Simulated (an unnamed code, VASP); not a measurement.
**Cross-check of ZrS2 between VASP and the unnamed code**

Aim: how closely do two programs agree when they are given the same cell, functional and k mesh? Of the first pair: The structure shown is the start of the unnamed-code relaxation below; VASP solves that cell, so the two are compared at the walk's first step.

Calculated with the unnamed code; plane waves, with VASP 6.6.1 beside it; PBE with D3(BJ).

## Step 1: The starting structure

The structure is trigonal, space group P-3m1 (No. 164). The conventional cell has a = 3.680 Å, b = 3.680 Å, c = 5.830 Å, α = 90.00°, β = 90.00°, γ = 120.00°. S has 3 Zr at 2.57 Å nearest. Zr has 6 S at 2.57 Å nearest. Farther neighbours and most contacts between anions are not listed.

## Step 2: unnamed code: relaxation, PBE with D3(BJ)

The unnamed code runs on its default PAW (the set named soft_2) files.

The two programs are compared at the cell with which this relaxation starts, whose forces are those of its first step.

Input file input.yaml:

```yaml
crystal:
  lattice:
    - [3.68, 0.0, 0.0]
    - [-1.84, 3.1869734859, 0.0]
    - [0.0, 0.0, 5.83]
  atoms:
    - { symbol: S, position: [0.3333333333, 0.6666666667, 0.0] }
    - { symbol: Zr, position: [0.0, 0.0, 0.2487135506] }
    - { symbol: S, position: [0.6666666667, 0.3333333333, 0.4974271012] }
kpoints:
  mp_grid: { grid: [8, 8, 4] }
scf:
  occupations: { method: fixed }
  max_iter: 120
hamiltonian:
  xc: pbe
  dispersion: d3bj
output: {}
relax:
  f_tol: 0.01
  max_steps: 40
  cell: { fix: [a, b, angles] }
```

The run is started by

```bash
> dft run input.yaml --threads 4 --pin off --max-ram 10240MiB --backend cpu --events-out ev --progress --plain --runs-dir out
```

Numbers of over 12 decimals in the logs are rounded to 6 here.

The log of the run:

```text
Engine: dft, x86_64-unknown-linux-gnu
Pseudopotentials: kind: paw
Pseudopotential: S, paw, valence charge 6, recommended cutoff 420 eV (normal), S.paw
Pseudopotential: Zr, paw, valence charge 12, recommended cutoff 420 eV (normal), Zr.paw
Functional definition: PBE
  parameter kappa = 0.804
  parameter beta = 0.066725
  exchange = pbe_x(kappa = kappa, mu = beta*pi^2/3)
  correlation = pbe_c(beta = beta)
Crystal: 3 atoms, lattice volume = 68.375 Å³
Basis set: ecut = 420 eV, 1363 PW (Γ), exchange–correlation on 50×50×80 points (8 copies of the dense FFT grid, shifted against one another)
Bands: 16, of which v1, the nominal top of the filled ones, is band 12 counted from 1 (11 counted from 0)
Symmetry: 12 space group operations
Space group: P-3m1 (ITA 164), of the structure as read, at distance tolerance 4.1e-5 Å
k-points: 35 of 256
Non-local potential: S, projectors of the file, l = 0: 2, l = 1: 2, l = 2: 2
Non-local potential: Zr, projectors of the file, l = 0: 3, l = 1: 2, l = 2: 2, l = 3: 2
PAW form: soft (Blöchl's): semilocal exchange-correlation on the pseudo side does not see the compensation charge
PAW one-centre angular grid: S, 110 points (default); XC on 64 Gauss nodes
PAW one-centre angular grid: Zr, 590 points (default); XC on 64 Gauss nodes
Initial density: superposition of atomic densities (neutral atoms: chi_scale 0, normalization atom), corrected by the library's trained network
Initial wavefunctions: pseudopotential atomic-orbital guess
Functional: x = pbe(κ = 0.804, μ = 0.219515), c = pbe(β = 0.066725)
SCF iter   1: F=—  HF=-5993.653212 eV  |F-HF|=—  |Δ(HF+E_count)|=         —  Δρ=1.37e-3  dr2=1.83e-3  ethr=1.77e-3  ⟨swp⟩=4.6  Hψ=2744  notcnv=0  defer=51
preconditioner: auto → Resta (q_TF=auto, 2.291 Å⁻¹)  ε∞=6.4  [insulator: Δε(μ)=0.833 eV  Ē_g=7.744 eV  n_scr=22 (ndim 8)  ℏωp=18.0 eV  f_vac=0.015  ε∞_Penn≈6.4]
SCF iter   2: F=—  HF=-5993.652461 eV  |F-HF|=—  |Δ(HF+E_count)|=   7.51e-4  Δρ=7.11e-4  dr2=3.60e-4  ethr=7.65e-6  ⟨swp⟩=2.3  Hψ=1217  notcnv=0  defer=69
SCF iter   3: F=—  HF=-5993.652629 eV  |F-HF|=—  |Δ(HF+E_count)|=   1.68e-4  Δρ=1.68e-4  dr2=1.83e-5  ethr=1.50e-6  ⟨swp⟩=2.0  Hψ=814  notcnv=0  defer=66
SCF iter   4: F=—  HF=-5993.652723 eV  |F-HF|=—  |Δ(HF+E_count)|=   9.34e-5  Δρ=5.43e-5  dr2=2.66e-6  ethr=7.64e-8  ⟨swp⟩=2.2  Hψ=809  notcnv=0
SCF iter   5: F=—  HF=-5993.652725 eV  |F-HF|=—  |Δ(HF+E_count)|=   2.03e-6  Δρ=1.29e-5  dr2=2.29e-7  ethr=1.11e-8  ⟨swp⟩=2.0  Hψ=790  notcnv=0
SCF iter   6: F=-5993.652725 eV  HF=-5993.652725 eV  |F-HF|=1.62e-8  |Δ(HF+E_count)|=   1.55e-7  Δρ=5.52e-6  dr2=4.54e-8  ethr=4.17e-10  ⟨swp⟩=4.6  Hψ=1993  notcnv=0
SCF 1 converged in 6 iterations: F = -5993.652725 eV  dr2 = 4.54e-8
  greatest PAW one-centre occupation: 0.995 electrons in one spin orbital (limit 2), on the Zr atom at site 1 (counted from 0), in its partial waves of l = 0
relax step   1: F+E_penalty+E_count = -5993.65272484 eV  Δ(F+E_penalty+E_count) = +0.000e0 eV  max|allowed force component| = 7.426e-2 eV/Å  Δτ_max = 0.0000 Å  P = -1.958 GPa  Ω = 68.375 Å³  fix = [a, b, alpha, beta, gamma]  reactions: a -2.285, b -2.285 GPa  (6 SCF iters, dr2 threshold 1.00e-7 eV, accepted)
[...]
relax step   2: F+E_penalty+E_count = -5993.65752413 eV  Δ(F+E_penalty+E_count) = -4.799e-3 eV  max|allowed force component| = 6.547e-2 eV/Å  Δτ_max = 0.0136 Å  P = -1.014 GPa  Ω = 66.995 Å³  energy of the carried Pulay correction = +1.401e-4 eV  fix = [a, b, alpha, beta, gamma]  reactions: a -1.635, b -1.635 GPa  (6 SCF iters, dr2 threshold 3.00e-7 eV, accepted)
[...]
relax step   3: F+E_penalty+E_count = -5993.65788243 eV  Δ(F+E_penalty+E_count) = -3.583e-4 eV  max|allowed force component| = 2.964e-2 eV/Å  Δτ_max = 0.0171 Å  P = -1.315 GPa  Ω = 66.521 Å³  energy of the carried Pulay correction = +1.889e-4 eV  fix = [a, b, alpha, beta, gamma]  reactions: a -1.962, b -1.962 GPa  (5 SCF iters, dr2 threshold 2.68e-7 eV, accepted)
[...]
relax step   4: F+E_penalty+E_count = -5993.65803580 eV  Δ(F+E_penalty+E_count) = -1.534e-4 eV  max|allowed force component| = 9.789e-4 eV/Å  Δτ_max = 0.0070 Å  P = -1.256 GPa  Ω = 66.763 Å³  energy of the carried Pulay correction = +1.640e-4 eV  fix = [a, b, alpha, beta, gamma]  reactions: a -1.876, b -1.876 GPa  (5 SCF iters, dr2 threshold 5.49e-8 eV, accepted)
[...]
relax step   5: F+E_penalty+E_count = -5993.65789665 eV  Δ(F+E_penalty+E_count) = +1.391e-4 eV  max|allowed force component| = 9.498e-4 eV/Å  Δτ_max = 0.0000 Å  P = -1.258 GPa  Ω = 66.763 Å³  fix = [a, b, alpha, beta, gamma]  reactions: a -1.877, b -1.877 GPa  stress off target by 1.95e-2 GPa on what of the cell is left free  SCF on the basis re-selected at this cell (its energy is not comparable with the rows above)  (6 SCF iters)
basis re-selected at this cell: Δ(F+E_penalty+E_count) = +1.391e-4 eV, ΔP = -0.001 GPa vs the last step (what re-selecting the basis moved, of the pressure what is left beyond the Pulay correction that the steps carried, after the strain that the cell walked since its last selection, with what the two solves' SCF thresholds leave and, on support functions, any second-order correction that the steps lacked; it is no m [...]
SCF converged after 6 iterations
Free energy (F): -5993.657897 eV
Harris-Foulkes:  -5993.657897 eV  (|F-HF|=1.82e-12)
Internal energy: -5993.657897 eV  (E = F + TS)
E sigma→0 (E₀):  -5993.657897 eV
Fermi energy:    7.583735 eV
--- Per-component energies (eV) ---
  E_band       = -158.362745
  E_kinetic    = 546.748413
  E_local      = -1235.404692  (includes V_loc(G=0)·N_el)
  E_nonlocal   = 134.624370
  E_hartree    = 425.971206
  E_xc         = -356.939764
  E_vxc        = -367.075037  (∫ρ·V_xc dr)
  E_paw        = -4153.829102  (= ΣΔE_a)
  E_vpaw       = -89.198227  (= ΣTr[D̂ρ^β])
  E_aug_tail   = 0.000027  (compensation charges beyond the density's cutoff)
  E_ewald      = -1353.760812
  E_disp       = -1.067542  (pairwise vdW)
  E_smearing   = -0.000000  (= −TS)
  E_closure    = -0.000000  (closes the sum)
  Σ components = -5993.657897   (vs F -5993.657897, Δ=0.00e0)
--- Forces (eV/Å), atoms counted from 1 ---
  atom   1  S      0.00000000     0.00000000     0.00094983
  atom   2  Zr     0.00000000    -0.00000000     0.00000000
  atom   3  S      0.00000000    -0.00000000    -0.00094983
  max |Σ_I F_I| component: 3.94e-31 eV/Å
--- Stress (GPa, compression-positive) ---
       -1.876870       0.000000       0.000000
        0.000000      -1.876870       0.000000
        0.000000       0.000000      -0.019474
  P = ⅓ Tr σ = -1.2577 GPa (-12.577 kbar)
--- Relaxed structure (4 steps of the walk, 4 accepted, 1 SCFs on fresh bases) ---
  F+E_penalty+E_count = -5993.65789665 eV   max|allowed force component| = 9.498e-4 eV/Å   (the final SCF, on the basis selected at the relaxed cell)
  cell:  # Å, volume = 66.7628 Å³
    - [3.680000, 0, 0]
    - [-1.840000, 3.186973, 0]
    - [0, 0, 5.692566]
  atoms:
    - { symbol: S, position: [0.333333, 0.666667, -0.00407154] }
    - { symbol: Zr, position: [0, 0, 0.248714] }
    - { symbol: S, position: [0.666667, 0.333333, 0.501499] }
```

Elapsed: 2.1 s, on 4 threads of Intel Xeon Platinum 8488C (Sapphire Rapids), shared host; peak memory 0.45 GiB.

In the SCF lines HF is the Harris–Foulkes energy and dr2 the Hartree energy of the density residual, in eV; the loop may stop once dr2 is under the threshold and the program's other checks hold. Hψ counts applications of the Hamiltonian.

## Step 3: VASP: single point, PBE with D3(BJ), start cell, pair 1

The same cell, functional and mesh now go to VASP, with its own data sets.

Lines of VASP's logs that name or quote its potential files are left out.

Input file INCAR:

```
SYSTEM = ZrS2
PREC = Accurate
ENCUT = 400
EDIFF = 1E-06
NELM = 120
ISMEAR = 0
SIGMA = 0.01
LREAL = .FALSE.
ALGO = Normal
GGA = PE
IVDW = 12
NBANDS = 18
LASPH = .TRUE.
LORBIT = 11
LWAVE = .FALSE.
LCHARG = .FALSE.
ISIF = 2
GGA_COMPAT = .FALSE.
EFERMI = MIDGAP
```

Input file POSCAR:

```
ZrS2
1.0
    3.6800000000      0.0000000000      0.0000000000
   -1.8400000000      3.1869730000      0.0000000000
    0.0000000000      0.0000000000      5.8300000000
S Zr
2 1
Direct
    0.3333333856      0.6666667713      0.0000000000
    0.6666666144      0.3333332287      0.4974271012
    0.0000000000      0.0000000000      0.2487135506
```

Input file KPOINTS:

```
Automatic mesh
0
Gamma
8 8 4
0 0 0
```

PAW data sets: S and Zr_sv (PBE family, release 64).

The run is started by

```bash
> mpirun -np 1 vasp_std
```

The log of the run:

```text
[banner, memory and clock lines left out]
running    1 mpi-ranks, on    1 nodes
 distrk:  each k-point on    1 cores,    1 groups
 distr:  one band on    1 cores,    1 groups

 POSCAR found type information on POSCAR S Zr
 POSCAR found :  2 types and       3 ions
 LDA part: xc-table for (Slater+PW92), standard interpolation
 POSCAR, INCAR and KPOINTS ok, starting setup
 FFT: planning ... GRIDC
 FFT: planning ... GRID_SOFT
 FFT: planning ... GRID
 WAVECAR not read
 entering main loop
       N       E                     dE             d eps       ncg     rms          rms(c)
DAV:   1     0.145585021395E+03    0.14559E+03   -0.10587E+04  1260   0.999E+02
DAV:   2    -0.130665393147E+02   -0.15865E+03   -0.15586E+03  1632   0.273E+02
DAV:   3    -0.232915874213E+02   -0.10225E+02   -0.10192E+02  2168   0.582E+01
DAV:   4    -0.235392108331E+02   -0.24762E+00   -0.24748E+00  1762   0.867E+00
DAV:   5    -0.235496805552E+02   -0.10470E-01   -0.10468E-01  1956   0.131E+00    0.157E+01
DAV:   6    -0.214488064944E+02    0.21009E+01   -0.67998E+00  1406   0.147E+01    0.768E+00
DAV:   7    -0.213962767915E+02    0.52530E-01   -0.56978E-01  1914   0.423E+00    0.389E+00
DAV:   8    -0.214007362537E+02   -0.44595E-02   -0.88053E-02  1534   0.186E+00    0.619E-01
DAV:   9    -0.214009456963E+02   -0.20944E-03   -0.12191E-02  1522   0.681E-01    0.534E-01
DAV:  10    -0.214012168886E+02   -0.27119E-03   -0.16694E-03  1544   0.288E-01    0.165E-01
DAV:  11    -0.214012041451E+02    0.12744E-04   -0.11560E-04  1660   0.620E-02    0.611E-02
DAV:  12    -0.214012293636E+02   -0.25218E-04   -0.55976E-05  1392   0.483E-02    0.299E-02
DAV:  13    -0.214012289875E+02    0.37607E-06   -0.15310E-06  1320   0.701E-03
   1 F= -.22440071E+02 E0= -.22440071E+02  d E =0.000000E+00
```

Hardware: 1 MPI rank of Intel Xeon Platinum 8375C at 2.90GHz (Ice Lake), shared host.

OUTCAR, selected parts (step 3):

```text
ion  position               nearest neighbor table
   1  0.333  0.667  0.000-   3 2.57   3 2.57   3 2.57
   2  0.667  0.333  0.497-   3 2.57   3 2.57   3 2.57
   3  0.000  0.000  0.249-   1 2.57   2 2.57   2 2.57   1 2.57   2 2.57   1 2.57

  LATTYP: Found a hexagonal cell.
 ALAT       =     3.6800000000
 C/A-ratio  =     1.5842391304

 Subroutine GETGRP returns: Found 12 space group operations
 (whereof  6 operations were pure point group operations)

The static configuration has the point symmetry C_3v.
 The point group associated with its full space group is D_3d.

 Found     35 irreducible k-points:

   k-points           NKPTS =     35   k-points in BZ     NKDIM =     35   number of bands    NBANDS=     18

   dimension x,y,z NGX =    24 NGY =   24 NGZ =   40
   dimension x,y,z NGXF=    48 NGYF=   48 NGZF=   80

   ENCUT  =  400.0 eV  29.40 Ry    5.42 a.u.   6.00  6.00  9.51*2*pi/ulx,y,z

   NELECT =      24.0000    total number of electrons

 k-points in reciprocal lattice and weights: Automatic mesh
   0.00000000  0.00000000  0.00000000       0.004
   0.12500000 -0.00000000  0.00000000       0.023
   0.25000000 -0.00000000  0.00000000       0.023
   0.37500000 -0.00000000  0.00000000       0.023
   0.50000000 -0.00000000  0.00000000       0.012
   0.12500000  0.12500000  0.00000000       0.023
   0.25000000  0.12500000  0.00000000       0.047
   0.37500000  0.12500000  0.00000000       0.047
   0.25000000  0.25000000  0.00000000       0.023
[...]
0.25000000  0.25000000  0.50000000       0.023
   0.37500000  0.25000000  0.50000000       0.023

 average (electrostatic) potential at core
       1 -85.8454       2 -85.8454       3 -79.3783

 E-fermi :   5.1329

 k-point     1 :       0.0000    0.0000    0.0000
  band No.  band energies     occupation
    ...
      8       1.8328      2.00000
      9       1.8328      2.00000
     10       4.5133      2.00000
     11       4.5133      2.00000
     12       4.7145      2.00000
     13       6.1829      0.00000
     14       6.1829      0.00000
     15       6.9621      0.00000
     16       9.4588      0.00000
     17       9.4588      0.00000
    ...

 k-point     2 :       0.1250   -0.0000    0.0000
  band No.  band energies     occupation
    ...
      8       1.7044      2.00000
      9       1.9269      2.00000
     10       3.5819      2.00000
     11       4.1162      2.00000
     12       4.6766      2.00000
     13       6.2604      0.00000
     14       6.6421      0.00000
     15       7.1309      0.00000
     16       9.1606      0.00000
     17       9.4376      0.00000
    ...

 k-point     3 :       0.2500   -0.0000    0.0000
  band No.  band energies     occupation
    ...
      8       1.5751      2.00000
      9       2.1123      2.00000
     10       2.1338      2.00000
     11       3.5944      2.00000
     12       4.1747      2.00000
     13       6.0482      0.00000
     14       7.2764      0.00000
     15       7.5810      0.00000
     16       9.5176      0.00000
     17       9.6336      0.00000
    ...

 Edisp (eV)   -1.03884

  Total      -1.00712    -1.00712    -0.57081    -0.00000    -0.00000     0.00000
  in kB     -23.59927   -23.59926   -13.37553    -0.00000    -0.00000     0.00000
  external pressure =      -20.19 kB  Pullay stress =        0.00 kB

  energy-cutoff  :      400.00
  volume of cell :       68.37
      direct lattice vectors                 reciprocal lattice vectors
     3.680000000  0.000000000  0.000000000     0.271739130  0.156888684  0.000000000
    -1.840000000  3.186973000  0.000000000     0.000000000  0.313777368  0.000000000
     0.000000000  0.000000000  5.830000000     0.000000000  0.000000000  0.171526587

 POSITION                                       TOTAL-FORCE (eV/Angst)
 -----------------------------------------------------------------------------------
     -0.00000      2.12465      0.00000         0.000000      0.000000      0.064638
      1.84000      1.06232      2.90000        -0.000000     -0.000000     -0.064638
      0.00000      0.00000      1.45000        -0.000000     -0.000000     -0.000000
 -----------------------------------------------------------------------------------
    total drift:                                0.000000     -0.000000     -0.000003

  FREE ENERGIE OF THE ION-ELECTRON SYSTEM (eV)
  ---------------------------------------------------
  free  energy   TOTEN  =       -22.4400705027 eV

  energy  without entropy=      -22.4400705027  energy(sigma->0) =      -22.44007050

 total charge
# of ion       s       p       d       tot
------------------------------------------
    1        1.345   2.409   0.000   3.754
    2        1.345   2.409   0.000   3.754
    3        2.171   6.021   1.430   9.621
--------------------------------------------------
tot          4.861  10.839   1.430  17.130

[... 3 further parts left out ...]
```

The run ends at a pressure of -2.02 GPa, with forces up to 0.065 eV/Å.

## Step 4: Side by side

Known differences besides the potentials themselves: fixed occupations in the unnamed code, narrow Gaussian smearing in VASP; the cutoff is 420 eV in the unnamed code and 400 eV in VASP. Total energies have different zeros and are not compared.

Forces (eV/Å; atoms numbered as in POSCAR):

| atom | unnamed code x, y, z | VASP x, y, z |
| --- | --- | --- |
| S1 | 0.000, 0.000, 0.074 | 0.000, 0.000, 0.065 |
| S2 | 0.000, 0.000, -0.074 | 0.000, 0.000, -0.065 |
| Zr3 | 0.000, 0.000, 0.000 | 0.000, 0.000, 0.000 |

The forces differ by 4.5 meV/Å r.m.s., which is 14.9 % of the r.m.s. force of 0.030 eV/Å (both taken over all components).

## Step 5: unnamed code: relaxation, PBE with D3(BJ)

This run makes the geometry at which the two programs are then compared. The cell compared in this pair holds 66.76 Å³, against 68.37 Å³ for the pair before.

The structure compared here is the end of the unnamed-code relaxation.

This is the run of step 2 again, met here at its other cell.

## Step 6: VASP: single point, PBE with D3(BJ), cell relaxed in part, pair 2

The same cell, functional and mesh now go to VASP, with its own data sets.

INCAR, as its differences from that of step 3:

```diff
@@ -2,3 +2,3 @@
 PREC = Accurate
-ENCUT = 400
+ENCUT = 500
 EDIFF = 1E-06
```

Input file POSCAR:

```
ZrS2
1.0
    3.6800000000      0.0000000000      0.0000000000
   -1.8400000000      3.1869734859      0.0000000000
    0.0000000000      0.0000000000      5.6925655982
S Zr
2 1
Direct
    0.3333333333      0.6666666667      0.9959284569
    0.6666666667      0.3333333333      0.5014986443
    0.0000000000      0.0000000000      0.2487135506
```

KPOINTS is that of step 3.

The run is started by

```bash
> mpirun -np 1 vasp_std
```

The log of the run:

```text
[... set-up lines as in an earlier step ...]
 entering main loop
       N       E                     dE             d eps       ncg     rms          rms(c)
DAV:   1     0.163159992260E+03    0.16316E+03   -0.11972E+04  1260   0.120E+03
DAV:   2    -0.119545487612E+02   -0.17511E+03   -0.17220E+03  1608   0.294E+02
DAV:   3    -0.232190418970E+02   -0.11264E+02   -0.11225E+02  2150   0.639E+01
DAV:   4    -0.234955845153E+02   -0.27654E+00   -0.27631E+00  1752   0.951E+00
[...]
DAV:  12    -0.213784728857E+02   -0.24708E-04   -0.61915E-05  1430   0.500E-02    0.311E-02
DAV:  13    -0.213784717160E+02    0.11697E-05   -0.25561E-06  1434   0.869E-03    0.150E-02
DAV:  14    -0.213784719512E+02   -0.23520E-06   -0.11817E-06  1330   0.630E-03
   1 F= -.22445740E+02 E0= -.22445740E+02  d E =0.000000E+00
```

OUTCAR, selected parts (step 6):

```text
 Edisp (eV)   -1.06727

  Total      -0.80097    -0.80097    -0.00566    -0.00000     0.00000     0.00000
  in kB     -19.22179   -19.22179    -0.13590    -0.00000     0.00000     0.00000
  external pressure =      -12.86 kB  Pullay stress =        0.00 kB

 POSITION                                       TOTAL-FORCE (eV/Angst)
 -----------------------------------------------------------------------------------
     -0.00000      2.12465      5.66939         0.000000     -0.000000     -0.006115
      1.84000      1.06232      2.85481        -0.000000     -0.000000      0.006115
      0.00000      0.00000      1.41582        -0.000000      0.000000     -0.000000
 -----------------------------------------------------------------------------------
    total drift:                               -0.000000      0.000000      0.000001

  FREE ENERGIE OF THE ION-ELECTRON SYSTEM (eV)
  ---------------------------------------------------
  free  energy   TOTEN  =       -22.4457401627 eV

  energy  without entropy=      -22.4457401627  energy(sigma->0) =      -22.44574016

[... 1 part as in an earlier step ...]

[... 2 further parts left out ...]
[key lines of the parts left out:]
E-fermi :   5.4736
```

The run ends at a pressure of -1.29 GPa, with forces up to 0.0061 eV/Å.

## Step 7: Comparison

What differs besides the data sets and the points named for the pairs above, as far as they apply: the cutoff is 420 eV in the unnamed code and 500 eV in VASP; the unnamed code's pressure holds a Pulay correction, VASP's none. Total energies have different zeros and are not compared.

Compared:

| quantity | unnamed code | VASP | difference |
| --- | --- | --- | --- |
| pressure (GPa) | -1.26 | -1.29 | +0.03 |
| gap on the k mesh (eV) | 0.730 | 0.734 | -0.004 |

The largest component of a force difference here is 7 meV/Å. A gap on the mesh is an upper bound, since the band edges may lie between its points.

## Step 8: Summary of results

* r.m.s. force difference (single point, PBE with D3(BJ), start cell, pair 1): 4.5 meV/Å
* difference in gap on the k mesh (single point, PBE with D3(BJ), cell relaxed in part, pair 2): -0.0036 eV

What this shows: The r.m.s. force difference is 4.5 meV/Å (single point, PBE with D3(BJ), start cell, pair 1), within the 12 meV/Å picked in this series as the mark of a large difference. Such differences can come from data sets, numerical settings and the points named under the comparisons, not from the functional's error against experiment.

[Lines on the potential files, build, host, timing and source positions are cut from VASP's logs without a mark.]

[Logs are printed without paths, hosts, clocks, repeated set-up lines and the standing remarks that a program may print on its own settings, such as how far it seeks lower states.]

[Hosts, paths, dates, database ids (printed as entryN), source tags and the programs' standing remarks are cut or masked in the printed files.]

[VASP runs that did not converge can be left out without a line of their own.]
